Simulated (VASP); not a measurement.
# Lu5Sc3 (I4/mmm) in VASP: relaxation of volume and atoms at fixed shape with r2SCAN

Aim: the relaxation of volume and atoms at fixed shape of Lu5Sc3 with r2SCAN.

Program: VASP 6.6.1. These are calculated values, not measurements. Logs are shortened: lines on timing, memory, paths and dates and some standing lists are left out, and cuts for length are marked.

## 1. The cell of the first run

The structure is tetragonal, space group I4/mmm (No. 139). The conventional cell has a = 6.792 Å, b = 6.792 Å, c = 9.605 Å, α = 90.00°, β = 90.00°, γ = 90.00°. Within 4.5 Å of Sc (site symmetry mmm) lie 2 Sc at 3.40 Å and 10 Lu at 3.40 Å. Within 4.5 Å of Sc (site symmetry 4/mmm) lie 4 Sc at 3.40 Å and 8 Lu at 3.40 Å. Within 4.5 Å of Lu (site symmetry 2/m) lie 6 Sc at 3.40 Å and 6 Lu at 3.40 Å. Within 4.5 Å of Lu (site symmetry 4/mmm) lie 4 Sc at 3.40 Å and 8 Lu at 3.40 Å.

## 2. Relaxation of volume and atoms at fixed shape, r2SCAN

POSCAR reads:

```
Lu5Sc3
1.0
    0.0000000000      4.8025000000      4.8025000000
    4.8025000000      0.0000000000      4.8025000000
    4.8025000000      4.8025000000      0.0000000000
Sc Lu
3 5
Direct
    0.0000000000      0.0000000000      0.0000000000
    0.5000000000      0.0000000000      0.5000000000
    0.5000000000      0.5000000000      0.5000000000
    0.0000000000      0.0000000000      0.5000000000
    0.0000000000      0.5000000000      0.0000000000
    0.0000000000      0.5000000000      0.5000000000
    0.5000000000      0.0000000000      0.0000000000
    0.5000000000      0.5000000000      0.0000000000
```

INCAR.step1 reads:

```
SYSTEM = Lu5Sc3
PREC = Accurate
ENCUT = 660
ISMEAR = 0
SIGMA = 0.1
LREAL = .FALSE.
LASPH = .TRUE.
NELM = 120
GGA = PE
ALGO = Normal
EDIFF = 1E-5
LWAVE = .TRUE.
LCHARG = .FALSE.
GGA_COMPAT = .FALSE.
IBRION = 2
ISIF = 3
EDIFFG = -0.005
NELMIN = 4
NSW = 100
KPAR = 4
```

INCAR.step2 reads:

```
SYSTEM = Lu5Sc3
PREC = Accurate
ENCUT = 660
EDIFF = 1E-7
ISMEAR = 0
SIGMA = 0.1
LREAL = .FALSE.
LASPH = .TRUE.
NELM = 120
ALGO = Normal
ISIF = 8
LWAVE = .FALSE.
LCHARG = .FALSE.
METAGGA = R2SCAN
LMIXTAU = .TRUE.
IBRION = 2
NSW = 80
EDIFFG = -0.02
ISTART = 1
GGA_COMPAT = .FALSE.
NELMIN = 4
KPAR = 4
```

KPOINTS reads:

```
regular mesh
0
G
  5 5 5
  0 0 0
```

Potentials or basis: VASP PAW PBE potentials, release 64 (Sc_sv, Lu).

Run with:

```sh
cat potpaw_PBE.64/Sc_sv/POTCAR potpaw_PBE.64/Lu/POTCAR > POTCAR
cp INCAR.step1 INCAR
mpirun -np 4 vasp_std > vasp.out
cp INCAR.step2 INCAR
mpirun -np 4 vasp_std > vasp.out
```

OUTCAR:

```text
SYSTEM = Lu5Sc3
   PREC = Accurate
   ENCUT = 660
   EDIFF = 1E-7
   ISMEAR = 0
   LREAL = .FALSE.
   LASPH = .TRUE.
   NELM = 120
   ISIF = 8
   METAGGA = R2SCAN
   IBRION = 2
   NSW = 80
   EDIFFG = -0.02
   ISTART = 1
   NELMIN = 4

 ion  position               nearest neighbor table
   1  0.000  0.000  0.000-   4 3.40   5 3.40   7 3.40   2 3.40   4 3.40   6 3.40   5 3.40   6 3.40
                             8 3.40   2 3.40   7 3.40   8 3.40
   2  0.500  0.000  0.500-   3 3.40   4 3.40   7 3.40   1 3.40   7 3.40   8 3.40   3 3.40   6 3.40
                             8 3.40   1 3.40   4 3.40   6 3.40
   3  0.500  0.500  0.500-   2 3.40   6 3.40   8 3.40   5 3.40   7 3.40   8 3.40   2 3.40   4 3.40
                             7 3.40   4 3.40   5 3.40   6 3.40
   4  0.000  0.000  0.500-   1 3.40   2 3.40   6 3.40   1 3.40   5 3.40   7 3.40   3 3.40   5 3.40
                             6 3.40   2 3.40   3 3.40   7 3.40
   5  0.000  0.500  0.000-   1 3.40   6 3.40   8 3.40   3 3.40   4 3.40   6 3.40   1 3.40   4 3.40
                             7 3.40   3 3.40   7 3.40   8 3.40
   6  0.000  0.500  0.500-   3 3.40   4 3.40   5 3.40   1 3.40   5 3.40   8 3.40   1 3.40   2 3.40
                             4 3.40   2 3.40   3 3.40   8 3.40
   7  0.500  0.000  0.000-   1 3.40   2 3.40   8 3.40   2 3.40   3 3.40   4 3.40   3 3.40   5 3.40
                             8 3.40   1 3.40   4 3.40   5 3.40
   8  0.500  0.500  0.000-   3 3.40   5 3.40   7 3.40   2 3.40   3 3.40   6 3.40   1 3.40   2 3.40
                             7 3.40   1 3.40   5 3.40   6 3.40

  LATTYP: Found a face centered cubic cell.
 ALAT       =     9.6050000000

  Lattice vectors:

 A1 = (   0.0000000000,   4.8025000000,   4.8025000000)
 A2 = (   4.8025000000,   0.0000000000,   4.8025000000)
 A3 = (   4.8025000000,   4.8025000000,   0.0000000000)

Analysis of symmetry for initial positions (statically):
=====================================================================
 Subroutine PRICEL returns:
 Original cell was already a primitive cell.

 Routine SETGRP: Setting up the symmetry group for a
 face centered cubic supercell.

 Subroutine GETGRP returns: Found 16 space group operations
 (whereof  8 operations were pure point group operations)
 out of a pool of 48 trial point group operations.

The static configuration has the point symmetry D_2h.
 The point group associated with its full space group is D_4h.

Analysis of symmetry for dynamics (positions and initial velocities):
=====================================================================
 Subroutine PRICEL returns:
 Original cell was already a primitive cell.

 Routine SETGRP: Setting up the symmetry group for a
 face centered cubic supercell.

 Subroutine GETGRP returns: Found 16 space group operations
 (whereof  8 operations were pure point group operations)
 out of a pool of 48 trial point group operations.

The dynamic configuration has the point symmetry D_2h.
 The point group associated with its full space group is D_4h.

 Subroutine INISYM returns: Found 16 space group operations
 (whereof  8 operations are pure point group operations),
 and found     1 'primitive' translations

----------------------------------------------------------------------------------------

                                     Primitive cell

  volume of cell :     221.5298

  direct lattice vectors                    reciprocal lattice vectors
     0.000000000  4.802500000  4.802500000    -0.104112441  0.104112441  0.104112441
     4.802500000  0.000000000  4.802500000     0.104112441 -0.104112441  0.104112441
     4.802500000  4.802500000  0.000000000     0.104112441  0.104112441 -0.104112441

  length of vectors
     6.791760633  6.791760633  6.791760633     0.180328038  0.180328038  0.180328038

  position of ions in fractional coordinates (direct lattice)
     0.000000000  0.000000000  0.000000000
     0.500000000  0.000000000  0.500000000
     0.500000000  0.500000000  0.500000000
     0.000000000  0.000000000  0.500000000
     0.000000000  0.500000000  0.000000000
     0.000000000  0.500000000  0.500000000
     0.500000000  0.000000000  0.000000000
     0.500000000  0.500000000  0.000000000

  ion indices of the primitive-cell ions
   primitive index   ion index
                 1           1
                 2           2
                 3           3
                 4           4
                 5           5
                 6           6
                 7           7
                 8           8

----------------------------------------------------------------------------------------

 KPOINTS: regular mesh

Automatic generation of k-mesh.
 Grid dimensions read from file:
 generate k-points for:    5    5    5

 Generating k-lattice:

  Cartesian coordinates                     Fractional coordinates (reciprocal lattice)
    -0.020822488  0.020822488  0.020822488     0.200000000  0.000000000  0.000000000
     0.020822488 -0.020822488  0.020822488     0.000000000  0.200000000  0.000000000
     0.020822488  0.020822488 -0.020822488     0.000000000  0.000000000  0.200000000

  Length of vectors
     0.036065608  0.036065608  0.036065608

  Shift w.r.t. Gamma in fractional coordinates (k-lattice)
     0.000000000  0.000000000  0.000000000

 Subroutine IBZKPT returns following result:
 ===========================================

 Found     18 irreducible k-points:

 Following reciprocal coordinates:
            Coordinates               Weight
  0.000000  0.000000  0.000000      1.000000
  0.200000  0.000000  0.000000      8.000000
  0.400000  0.000000  0.000000      8.000000
  0.200000  0.200000  0.000000      4.000000
  0.200000  0.000000  0.200000      2.000000
  0.400000  0.200000  0.000000     16.000000
[... 10 lines left out ...]
  0.200000 -0.400000  0.400000      8.000000
  0.400000  0.200000 -0.400000      8.000000
   k-points           NKPTS =     18   k-points in BZ     NKDIM =     18   number of bands    NBANDS=     94
   number of dos      NEDOS =    301   number of ions     NIONS =      8
   total plane-waves  NPLWV = 216000
   dimension x,y,z NGX =    60 NGY =   60 NGZ =   60
   dimension x,y,z NGXF=   120 NGYF=  120 NGZF=  120
   ions per type =               3   5
   NGX,Y,Z   is equivalent  to a cutoff of  14.69, 14.69, 14.69 a.u.
   NGXF,Y,Z  is equivalent  to a cutoff of  29.37, 29.37, 29.37 a.u.
 SYSTEM =  Lu5Sc3
   PREC   = accura    normal or accurate (medium, high low for compatibility)
   ISTART =      1    job   : 0-new  1-cont  2-samecut
   ICHARG =      0    charge: 1-file 2-atom 10-const
   ISPIN  =      1    spin polarized calculation?
   LNONCOLLINEAR =      F non collinear calculations
   LSORBIT =      F    spin-orbit coupling
   LASPH  =      T    aspherical Exc in radial PAW
   ENCUT  =  660.0 eV  48.51 Ry    6.96 a.u.  14.23 14.23 14.23*2*pi/ulx,y,z
   NELM   =    120;   NELMIN=  4; NELMDL=  0     # of ELM steps
   EDIFF  = 0.1E-06   stopping-criterion for ELM
   LREAL  =      F    real-space projection
   EDIFFG = -.2E-01   stopping-criterion for IOM
   NSW    =     80    number of steps for IOM
   IBRION =      2    ionic relax: 0-MD 1-quasi-New 2-CG
   NFREE  =      1    steps in history (QN), initial steepest desc. (CG)
   ISIF   =      8    stress and relaxation
   ISYM   =      2    0-nonsym 1-usesym 2-fastsym
   POTIM  = 0.5000    time-step for ionic-motion
   TEBEG  =    0.0;   TEEND  =   0.0 temperature during run
   PSTRESS=    0.0 pullay stress
   NELECT =     158.0000    total number of electrons
   NUPDOWN=      -1.0000    fix difference up-down
   EMIN   =  10.00;   EMAX   =-10.00  energy-range for DOS
   EFERMI =   0.00;   METHOD = LEGACY
   ISMEAR =     0;   SIGMA  =   0.10  broadening in eV -4-tet -1-fermi 0-gaus
   EFERMI_NEDOS =   21; number of points for ismear=-14 and -15
   IALGO  =     38    algorithm
   IMIX   =      4    mixing-type and parameters
     AMIX     =   0.40;   BMIX     =  1.00
     AMIX_MAG =   1.60;   BMIX_MAG =  1.00
  volume/ion in A,a.u.               =      27.69       186.87
  Fermi-wavevector in a.u.,A,eV,Ry     =   1.462682  2.764068 29.108817  2.139438
  Thomas-Fermi vector in A             =   2.578866
   LORBIT       =      0    0 simple, 1 ext, 2 COOP (PROOUT), +10 PAW based schemes
   METAGGA = R2SCAN    functional components
   LHFCALC =     F    Hartree Fock is set to
   AEXX    =    0.0000 exact exchange contribution
   IVDW    =     0    specifies the selected vdW correction
   LEPSILON=     F    determine dielectric tensor
   LRPA    =     F    only Hartree local field effects (RPA)
 conjugate gradient relaxation of ions
 non-spin polarized calculation
 Gauss-broadening in eV      SIGMA  =   0.10
  energy-cutoff  :      660.00
  volume of cell :      221.53
 maximum number of plane-waves:      8609
 NGX is ok and might be reduce to    60
   NGX = 29   NGY = 29   NGZ = 29

 number of electron     158.0000036 magnetization

 Free energy of the ion-electron system (eV)
  ---------------------------------------------------
  ext. energy  EPLUGINS =         0.00000000
  ---------------------------------------------------
  free energy    TOTEN  =      -223.83908911 eV

  energy without entropy =     -223.75994802  energy(sigma->0) =     -223.79951856

 E-fermi :   2.6797     XC(G=0): -11.2273

 val. band max:        2.6751130449   @ k =   0.4000   0.0000  -0.4000
 cond. band min:       2.6924598568   @ k =   0.2000   0.0000   0.4000
 fundamental gap:      0.0173468118
 Fermi energy:         2.6796540119

 k-point     1 :       0.0000    0.0000    0.0000
  band No.  band energies     occupation
      1     -55.1442      2.00000
      2     -55.1276      2.00000
      3     -55.1276      2.00000
      4     -55.1145      2.00000
      5     -55.0858      2.00000
      6     -49.0773      2.00000
[... 83 lines left out ...]
     90       4.5476      0.00000
     91       4.6777      0.00000

 k-point     2 :       0.2000    0.0000    0.0000
  band No.  band energies     occupation
      1     -55.1425      2.00000
      2     -55.1289      2.00000
      3     -55.1263      2.00000
      4     -55.1158      2.00000
      5     -55.0862      2.00000
      6     -49.0769      2.00000
[... 1587 lines left out ...]
     90       4.3281      0.00000
     91       4.7962      0.00000
 [bands above 91 left out]

------------------------ aborting loop because EDIFF is reached ----------------------------------------

  FORCE on cell =-STRESS in cart. coord.  units (eV):
  Direction    XX          YY          ZZ          XY          YZ          ZX
  --------------------------------------------------------------------------------------
  -------------------------------------------------------------------------------------
  Total        0.1488678     -0.0603012      0.1488678      0.0000000      0.0000000     -0.0000000
  in kB        1.0766617     -0.4361182      1.0766617      0.0000000      0.0000000     -0.0000000
  external PRESSURE =       0.5724017 kB  Pullay stress =       0.0000000 kB

 VOLUME and BASIS-vectors are now :
 -----------------------------------------------------------------------------
  energy-cutoff  :      660.00
  volume of cell :      221.53
      direct lattice vectors                 reciprocal lattice vectors
     0.000000000  4.802500000  4.802500000    -0.104112441  0.104112441  0.104112441
     4.802500000  0.000000000  4.802500000     0.104112441 -0.104112441  0.104112441
     4.802500000  4.802500000  0.000000000     0.104112441  0.104112441 -0.104112441

 POSITION                                       TOTAL-FORCE (eV/Angst)
 -----------------------------------------------------------------------------------
      0.00000      0.00000      0.00000         0.000000     -0.000000     -0.000000
      2.40125      4.80250      2.40125        -0.000000      0.000000     -0.000000
      4.80250      4.80250      4.80250        -0.000000     -0.000000     -0.000000
      2.40125      2.40125      0.00000        -0.000000     -0.000000      0.000000
      2.40125      0.00000      2.40125        -0.000000     -0.000000     -0.000000
      4.80250      2.40125      2.40125        -0.000000     -0.000000     -0.000000
      0.00000      2.40125      2.40125        -0.000000     -0.000000      0.000000
      2.40125      2.40125      4.80250        -0.000000      0.000000     -0.000000
 -----------------------------------------------------------------------------------
    total drift:                               -0.000000     -0.000000     -0.000000

  FREE ENERGIE OF THE ION-ELECTRON SYSTEM (eV)
  ---------------------------------------------------
  free  energy   TOTEN  =      -223.8390891055 eV

  energy  without entropy=     -223.7599480168  energy(sigma->0) =     -223.79951856

 reached required accuracy - stopping structural energy minimisation
```

It took 87 min on 4 MPI ranks of Intel Xeon Platinum 8375C at 2.90GHz (Ice Lake), shared host; peak memory 0.83 GiB.

Results:

* Free energy: -223.8391 eV
* Pressure after relaxing: 0.1 GPa
* Band gap on the k mesh: zero (bands 79 and 80 overlap by 0.48 eV)

Stress tensor (GPa, compression positive):
```
 0.11  0.00  0.00
 0.00 -0.04  0.00
 0.00  0.00  0.11
```

Final structure:
```yaml
crystal:
  lattice:
    - [0.00000, 4.80250, 4.80250]
    - [4.80250, 0.00000, 4.80250]
    - [4.80250, 4.80250, 0.00000]
  atoms:
    - { symbol: Sc, position: [0.00000, 0.00000, 0.00000] }
    - { symbol: Sc, position: [0.50000, 0.00000, 0.50000] }
    - { symbol: Sc, position: [0.50000, 0.50000, 0.50000] }
    - { symbol: Lu, position: [0.00000, 0.00000, 0.50000] }
    - { symbol: Lu, position: [0.00000, 0.50000, 0.00000] }
    - { symbol: Lu, position: [0.00000, 0.50000, 0.50000] }
    - { symbol: Lu, position: [0.50000, 0.00000, 0.00000] }
    - { symbol: Lu, position: [0.50000, 0.50000, 0.00000] }
```

Levels at points of the mesh, in eV from the Fermi level:
```
           k point  band 76  band 77  band 78  band 79  band 80  band 81
(0.00, 0.00, 0.00)    -0.67    -0.67    -0.67     0.05     0.05     0.14
```

Caveat: the PAW data sets were made with another functional, which shifts forces and pressure a little; spin-orbit coupling is left out, which moves the levels of the heavy elements.
